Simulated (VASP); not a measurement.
These are LDA (Ceperley-Alder, Perdew-Zunger), VASP's LDA PAW potentials (set 64) (plane waves; VASP 6.6.1) values and carry that method's errors.

VASP input:

INCAR:
```
SYSTEM=Ni3Al
PREC=Accurate; ENCUT=500; LREAL=.FALSE.
LASPH=.TRUE.
EDIFF=1E-6; NELM=100; ALGO=Normal
LMAXMIX=4
ISMEAR=1; SIGMA=0.1
MAGMOM=-0.0 3*0.2
ISPIN=2
IBRION=2; NSW=40; ISIF=3
EDIFFG=-0.02; PSTRESS=100
LWAVE=.FALSE.; LCHARG=.FALSE.; LORBIT=10
```

### POSCAR
```
Ni3Al
1.0
  3.4332755192   0.0000000000   0.0000000000
  0.0000000000   3.4332755192   0.0000000000
  0.0000000000   0.0000000000   3.4332755192
Al Ni
1 3
Cartesian
  0.0000000000   0.0000000000   0.0000000000
  0.0000000000   1.7166377596   1.7166377596
  1.7166377596   0.0000000000   1.7166377596
  1.7166377596   1.7166377596   0.0000000000
```

KPOINTS:
```
Automatic mesh
0
Gamma
9 9 9
0 0 0
```

POTCAR, in this order: Al Ni (LDA.64 set). Program: vasp_std.

### Question
What does the run give for the energy per atom (σ→0), cell moment, band gap (on the k-mesh)?

### Answer

```json
{
  "energy per atom (σ→0)": "-6444 meV/atom",
  "cell_moment": "0.04 μB",
  "band gap (on the k-mesh)": "none (metal, semimetal or under 0.01 eV)"
}
```

OSZICAR:
```
...
DAV:   7    -0.258680885522E+02    0.44063E+01   -0.19662E+01  3076   0.759E+01    0.312E+00
DAV:   8    -0.258082025979E+02    0.59886E-01   -0.42103E-01  3116   0.602E+00    0.155E+00
DAV:   9    -0.257782097619E+02    0.29993E-01   -0.42670E-02  3728   0.300E+00    0.296E-01
DAV:  10    -0.257768291321E+02    0.13806E-02   -0.17216E-03  3160   0.428E-01    0.151E-01
DAV:  11    -0.257765796752E+02    0.24946E-03   -0.17280E-04  3588   0.135E-01    0.853E-02
DAV:  12    -0.257765753864E+02    0.42888E-05   -0.22013E-05  3116   0.564E-02    0.341E-02
DAV:  13    -0.257765755593E+02   -0.17286E-06   -0.14036E-06  2128   0.160E-02
   1 F= -.23250680E+02 E0= -.23250638E+02  d E =-.232507E+02  mag=     0.0396
```

The compound is Ni3Al in the L1_2 structure. It was relaxed first under an external pressure of 10 GPa. With PSTRESS set, F and E0 in the last line of OSZICAR include the pressure-volume term, so they are enthalpies; the energy per atom leaves that term out. The moment is close to zero, and so small a value depends on the k-mesh, smearing and SCF threshold.
